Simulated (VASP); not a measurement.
Given:

```xyz
2
Lattice="0.0000 2.9861 2.9861 2.9861 0.0000 2.9861 2.9861 2.9861 0.0000" Properties=species:S:1:pos:R:3 pbc="T T T"
Pb     0.0000     0.0000     0.0000
S      2.9861     2.9861     2.9861
```

Calculation: r2SCAN meta-GGA, VASP's PBE PAW potentials (set 64) (plane waves; VASP). Run with 480 eV cut-off, 10×10×10 Γ-centred mesh, Gaussian smearing of 0.050 eV, potentials Pb_d S.

Unless said otherwise, spin-orbit coupling is left out, though it shifts the bands of the heavy elements here.

Each row applies one change to this cell, which was relaxed at other settings and keeps the small stress of the first row; at a fixed cut-off the stress holds a Pulay part, so it need not integrate to ΔE exactly. Stress is in GPa, positive when the cell is compressed; gaps are those on the k-mesh, and 0.00 means metallic.

| change | ΔE (meV/atom) | σxx | σyy | σzz | largest shear component, with its sign (GPa) | gap (eV) |
|---|---|---|---|---|---|---|
| none | 0.0 | 0.05 | 0.05 | 0.05 | 0.00 | 0.70 |
| shear strain γ_xy = +0.5 % | 0.0 | 0.05 | 0.05 | 0.05 | -0.10 | 0.67 |
| shear strain γ_xy = -0.5 % | 0.0 | 0.05 | 0.05 | 0.05 | 0.10 | 0.67 |
| shear strain γ_xy = +1.0 % | 0.2 | 0.05 | 0.05 | 0.05 | -0.21 | 0.65 |
| shear strain γ_xy = -1.0 % | 0.2 | 0.05 | 0.05 | 0.05 | 0.21 | 0.65 |
| shear strain γ_xy = +1.5 % | 0.4 | 0.05 | 0.05 | 0.05 | -0.31 | 0.62 |
| shear strain γ_xy = -1.5 % | 0.4 | 0.05 | 0.05 | 0.05 | 0.31 | 0.62 |
| shear strain γ_xy = +2.0 % | 0.7 | 0.05 | 0.05 | 0.04 | -0.41 | 0.60 |
| shear strain γ_xy = -2.0 % | 0.7 | 0.05 | 0.05 | 0.04 | 0.41 | 0.60 |
| shear strain γ_xy = +2.5 % | 1.1 | 0.06 | 0.06 | 0.04 | -0.52 | 0.57 |
| shear strain γ_xy = -2.5 % | 1.1 | 0.06 | 0.06 | 0.04 | 0.52 | 0.57 |
| shear strain γ_xy = +3.0 % | 1.5 | 0.06 | 0.06 | 0.04 | -0.62 | 0.55 |
| shear strain γ_xy = -3.0 % | 1.5 | 0.06 | 0.06 | 0.03 | 0.62 | 0.55 |

Failed runs are left out, and for metals the shear rows, which the mesh's noise covers.

The compound is PbS in the rock salt structure.
